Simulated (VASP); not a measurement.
VASP runs on HfC (rock salt) share one base input (PBE GGA, plane waves, VASP's PBE PAW potentials (set 64)) and change the settings named in each case.

POSCAR:
```
HfC
1
    0.0000000000     2.3200000000     2.3200000000
    2.3200000000     0.0000000000     2.3200000000
    2.3200000000     2.3200000000     0.0000000000
Hf C
1 1
Direct
  0.0000000000   0.0000000000   0.0000000000
  0.5000000000   0.5000000000   0.5000000000
```

### INCAR
```
SYSTEM = HfC
PREC = Accurate
ENCUT = 700
EDIFF = 1E-7
NELM = 100
ALGO = Normal
LREAL = .FALSE.
LASPH = .TRUE.
ISMEAR = 1
SIGMA = 0.1
GGA = PE
LMAXMIX = 6
LWAVE = .FALSE.
LCHARG = .FALSE.
ISIF = 2
```

KPOINTS:
```
K-points
0
G
11 11 11
```

POTCAR, in this order: Hf_pv C (PBE.64 set). Program: vasp_std.

```tsv
change	electronic steps
base run	14
NBANDS = 8, NEDOS = 601	14
NBANDS = 9, NEDOS = 601	14
NBANDS = 11, NEDOS = 601	14
NBANDS = 15, NEDOS = 601	14
NBANDS = 23, NEDOS = 601	14
NBANDS = 39, NEDOS = 601	13
NBANDS = 71, NEDOS = 601	13
NBANDS = 135, NEDOS = 601 (crashed)	17
```

The compound is HfC in the rock salt structure. The cell was not relaxed at this level.
